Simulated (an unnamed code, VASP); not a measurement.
# TiTeS: VASP beside the unnamed code

One calculation is typed for both programs; each brings its own data sets. How far apart do they land? The cell is taken from a series of runs on this material, whose earlier steps may have relaxed, scaled, displaced or heated it; both programs get it as it stands.

Method: plane waves, with VASP 6.6.1 beside it; PBEsol, in the unnamed code.

## 1. The starting structure

The cell holds 3 atoms: 1 Ti, 1 S and 1 Te. Cell: a = 3.450 Å, b = 3.503 Å, c = 30.000 Å, α = 90.0°, β = 90.0°, γ = 119.5°. Vacuum lies along c.

## 2. The unnamed code: zone-centre phonons, PBEsol, pair 1

The unnamed code runs on its PAW soft_1 files.

Second derivatives magnify differences that forces hide, and they need a tight electronic threshold.

input.yaml

```yaml
crystal:
  lattice:
    - [3.4502035292, 0.0, 0.0]
    - [-1.7251017646, 3.0489427598, 0.0]
    - [0.0, 0.0, 30.0]
  atoms:
    - { symbol: Ti, position: [0.0004709849, 0.0009419698, 0.3394561129] }
    - { symbol: S, position: [0.3313318444, 0.662663689, 0.3812666628] }
    - { symbol: Te, position: [0.6681971706, 0.3363943413, 0.2759438912] }
  periodic: [true, true, false]
kpoints:
  mp_grid: { grid: [15, 15, 1] }
hamiltonian:
  xc: pbesol
  pseudopotentials: { kind: paw, paw: { folder: soft_1 }, xc_functional: pbe }
scf:
  occupations: { method: methfessel_paxton, width: 0.2 }
output:
  eigenvalues: true
phonons:
  method: dfpt
```

Run with:

```
$ dft run input.yaml --threads 4 --pin off --max-ram 16384MiB --backend cpu --events-out ev --progress --plain --runs-dir out
```

Numbers of over 12 decimals in the logs are rounded to 6 here.

The program printed:

```text
zone centre: on kpoints.mp_grid the ground state, and the responses unless they are solved on pairs of k-points, stand on 64 of the mesh's 225 k-points, reduced under 2 symmetry operations, with k and −k counted as one. Each operation leaves every solved displacement unchanged or reverses it
Engine: dft, aarch64-unknown-linux-gnu
Pseudopotentials: kind: paw
Pseudopotential: Ti, paw, valence charge 12, recommended cutoff 420 eV (normal), soft_1/Ti.paw
Pseudopotential: S, paw, valence charge 6, recommended cutoff 420 eV (normal), soft_1/S.paw
Pseudopotential: Te, paw, valence charge 16, recommended cutoff 420 eV (normal), soft_1/Te.paw
Functional definition: PBEsol
  exchange = pbesol_x
  correlation = pbesol_c
Crystal: 3 atoms, lattice volume = 315.584 Å³
Basis set: ecut = 420 eV, 6151 PW (Γ), exchange–correlation on 48×48×432 points (8 copies of the dense FFT grid, shifted against one another)
Bands: 21, of which v1, the nominal top of the filled ones, is band 17 counted from 1 (16 counted from 0)
Symmetry: 2 space group operations
k-points: 64 of 225 (time reversal used)
Non-local potential: Ti, projectors of the file, l = 0: 3, l = 1: 2, l = 2: 3, l = 3: 1
Non-local potential: S, projectors of the file, l = 0: 2, l = 1: 2, l = 2: 1
Non-local potential: Te, projectors of the file, l = 0: 2, l = 1: 2, l = 2: 2, l = 3: 1
PAW form: soft (Blöchl's): semilocal exchange-correlation on the pseudo side does not see the compensation charge
PAW frozen core: Ti, regenerated for the run's functional, and the local potential with it (the file was generated under x = pbe(κ = 0.804, μ = 0.219515), c = pbe(β = 0.066725))
PAW frozen core: S, regenerated for the run's functional, and the local potential with it (the file was generated under x = pbe(κ = 0.804, μ = 0.219515), c = pbe(β = 0.066725))
PAW frozen core: Te, regenerated for the run's functional, and the local potential with it (the file was generated under x = pbe(κ = 0.804, μ = 0.219515), c = pbe(β = 0.066725))
PAW one-centre angular grid: Ti, 590 points (default); XC on 64 Gauss nodes
PAW one-centre angular grid: S, 110 points (default); XC on 64 Gauss nodes
PAW one-centre angular grid: Te, 590 points (default); XC on 64 Gauss nodes
Initial density: superposition of atomic densities (neutral atoms: chi_scale 0, normalization atom)
Initial wavefunctions: pseudopotential atomic-orbital guess
Functional: x = pbesol(κ = 0.804, μ = 0.123457), c = pbesol(β = 0.046)
SCF iter   1: F=—  HF=-10264.194306 eV  |F-HF|=—  |Δ(HF+E_count)|=         —  Δρ=1.90e-2  dr2=3.64e0  ethr=3.10e-3  ⟨swp⟩=15.2  Hψ=11657  notcnv=0
preconditioner: auto → LDOS  [metal: Δε(μ)=0.013 eV  Ē_g=7.085 eV  σ=0.200 eV  W_gap=0.06  n_scr=16 (ndim 8)  ℏωp=8.4 eV  f_vac=0.753  D(μ)=1.37/eV (n_scr^D=8)  β→1.0]
SCF iter   2: F=—  HF=-10265.118098 eV  |F-HF|=—  |Δ(HF+E_count)|=   9.24e-1  S|Δr|=    0.00e0  Δρ=2.20e-2  dr2=1.44e1  ethr=3.10e-3  ⟨swp⟩=12.6  Hψ=16186  notcnv=0  recentre
automatic band count: the SCF goes on with 25 bands, as 21 were too few: they end inside the smearing window of the response
SCF iter   3: F=—  HF=-10263.570928 eV  |F-HF|=—  |Δ(HF+E_count)|=    1.55e0  S|Δr|=    0.00e0  Δρ=5.99e-3  dr2=6.81e-1  ethr=3.10e-3  ⟨swp⟩=5.8  Hψ=4880  notcnv=0  defer=113
SCF iter   4: F=—  HF=-10263.492639 eV  |F-HF|=—  |Δ(HF+E_count)|=   7.83e-2  S|Δr|=    0.00e0  Δρ=2.28e-3  dr2=2.09e-2  ethr=2.00e-3  ⟨swp⟩=2.3  Hψ=2755  notcnv=0  defer=172
SCF iter   5: F=—  HF=-10263.489147 eV  |F-HF|=—  |Δ(HF+E_count)|=   3.49e-3  S|Δr|=    0.00e0  Δρ=5.22e-4  dr2=2.94e-3  ethr=6.15e-5  ⟨swp⟩=4.0  Hψ=3445  notcnv=0  defer=172
SCF iter   6: F=—  HF=-10263.488738 eV  |F-HF|=—  |Δ(HF+E_count)|=   4.09e-4  S|Δr|=    0.00e0  Δρ=1.64e-4  dr2=6.65e-5  ethr=8.64e-6  ⟨swp⟩=3.6  Hψ=2975  notcnv=0  defer=172
SCF iter   7: F=—  HF=-10263.488825 eV  |F-HF|=—  |Δ(HF+E_count)|=   8.65e-5  S|Δr|=    0.00e0  Δρ=4.37e-5  dr2=1.58e-5  ethr=1.96e-7  ⟨swp⟩=3.7  Hψ=3292  notcnv=0  defer=172
SCF iter   8: F=—  HF=-10263.488820 eV  |F-HF|=—  |Δ(HF+E_count)|=   5.01e-6  S|Δr|=    0.00e0  Δρ=1.03e-5  dr2=4.66e-7  ethr=4.66e-8  ⟨swp⟩=3.4  Hψ=2923  notcnv=0  defer=172
SCF iter   9: F=—  HF=-10263.488881 eV  |F-HF|=—  |Δ(HF+E_count)|=   6.13e-5  S|Δr|=    0.00e0  Δρ=1.95e-6  dr2=9.67e-9  ethr=1.37e-9  ⟨swp⟩=3.8  Hψ=3322  notcnv=0  defer=173
SCF iter  10: F=—  HF=-10263.488881 eV  |F-HF|=—  |Δ(HF+E_count)|=   9.52e-8  S|Δr|=    0.00e0  Δρ=5.05e-7  dr2=7.00e-10  ethr=2.84e-11  ⟨swp⟩=3.8  Hψ=3348  notcnv=0  defer=173
SCF iter  11: F=—  HF=-10263.488881 eV  |F-HF|=—  |Δ(HF+E_count)|=   8.82e-9  S|Δr|=    0.00e0  Δρ=9.83e-8  dr2=4.13e-11  ethr=2.06e-12  ⟨swp⟩=3.5  Hψ=3063  notcnv=0  defer=173
SCF iter  12: F=-10263.488881 eV  HF=-10263.488881 eV  |F-HF|=1.69e-10  |Δ(HF+E_count)|=   1.21e-9  S|Δr|=    0.00e0  Δρ=2.86e-8  dr2=5.06e-12  ethr=1.00e-12  ⟨swp⟩=28.4  Hψ=18042  notcnv=0
SCF 1 converged in 12 iterations: F = -10263.488881 eV  dr2 = 5.06e-12
  greatest PAW one-centre occupation: 0.998 electrons in one spin orbital (limit 2), on the Ti atom at site 0 (counted from 0), in its partial waves of l = 0
DFPT response loops at Γ: preconditioner auto → none (partly filled bands, converged f_vac=0.761); β = 0.50; Broyden in place of MSR1
SCF converged after 12 iterations
Stability not checked: this state was not tested for a lower state beside it, because cold or Methfessel-Paxton smearing, or corrected tetrahedra, fill the levels in a way that the test cannot read (fill_not_monotonic; see scf.lower_state_search)
Free energy (F): -10263.488881 eV
Harris-Foulkes:  -10263.488881 eV  (|F-HF|=1.69e-10)
Internal energy: -10263.490860 eV  (E = F + TS)
E sigma→0 (E₀):  -10263.489376 eV
Entropy (-TS):   0.001978 eV (0.659 meV/atom)
Fermi energy:    -4.861518 eV
Step filling:    the computed levels leave a gap of 0.0054 eV = 0.0 smearing widths at the electron count; against every level under it full and every level over it empty, smearing changes F+E_penalty+E_count by +1.362 meV and its σ→0 estimate by +0.868 meV
--- Per-component energies (eV) ---
  E_band       = -933.822751
  E_kinetic    = 559.594458
  E_local      = -61882.927829  (includes V_loc(G=0)·N_el)
  E_nonlocal   = 164.893258
  E_hartree    = 30567.026647
  E_xc         = -325.580132
  E_vxc        = -330.472373  (∫ρ·V_xc dr)
  E_paw        = -6202.900076  (= ΣΔE_a)
  E_vpaw       = -578.963529  (= ΣTr[D̂ρ^β])
  E_aug_tail   = 0.000007  (compensation charges beyond the density's cutoff)
  E_ewald      = 26855.826663
  E_core_change = 0.576145  (= ΣΔE_core)
  E_smearing   = 0.001978  (= −TS)
  E_closure    = 0.000000  (closes the sum)
  Σ components = -10263.488881   (vs F -10263.488881, Δ=0.00e0)
--- Band table (eV; the first three rows and the last of 64) ---
  k-point 0: bands = [... 13 lower, -7.7720, -7.2131, -4.6218, -4.5241, -3.8714, -3.7554, -3.5850, -1.2156 (-1.2156°), ... 4 higher]
  k-point 1: bands = [... 13 lower, -7.7625, -7.0610, -4.8866, -4.6490, -4.1839, -3.5021, -3.4861, -1.5573 (-1.5573°), ... 4 higher]
  k-point 2: bands = [... 13 lower, -7.7397, -6.8408, -5.6852, -4.8953, -4.3719, -3.4102, -3.3293, -2.0769, ... 4 higher]
  k-point 63: bands = [... 13 lower, -8.3112, -8.1590, -7.1513, -6.8380, -4.4555, -3.7252, -3.3108, -2.4319, ... 4 higher]
  ° read free of the cell's end (the report's vacuum.weakly_bound_levels)
--- Phonons (Γ-DFPT): 9 representative perturbations + reference, on 64 of 225 k-points (Σ response iterations 41) ---
  k mesh reduced under 2 symmetry operations, with k and −k counted as one. Each operation leaves every solved displacement unchanged or reverses it
  ASR residual: 7.477e-5 → 0.000e0 eV/Å²; symmetrization residual: 2.407e-5 eV/Å²
  ASR residual per site (eV/Å²): 7.48e-5 5.79e-5 3.26e-5
  Γ frequencies (cm⁻¹): 0.00 0.00 0.00 121.07 122.14 206.16 269.41 274.48 377.61
  non-analytic LO–TO correction: not included (Born effective charges unavailable; polar crystals: no LO–TO splitting at Γ)
```

Elapsed: 2.6 min, on 4 threads of Arm Neoverse V1, shared host; peak memory 1.8 GiB.

In the SCF lines HF is the Harris–Foulkes energy and dr2 the Hartree energy of the density residual, in eV; the loop may stop once dr2 is under the threshold and the program's other checks hold. Hψ counts applications of the Hamiltonian.

[end of part 1 of 3]

[Lines on the potential files, build, host, timing and source positions are cut from VASP's logs without a mark.]

[Logs are printed without paths, hosts, clocks, repeated set-up lines and the standing remarks that a program may print on its own settings, such as how far it seeks lower states.]

[Hosts, paths, dates, database ids (printed as entryN), source tags and the programs' standing remarks are cut or masked in the printed files.]

[VASP runs that did not converge can be left out without a line of their own.]
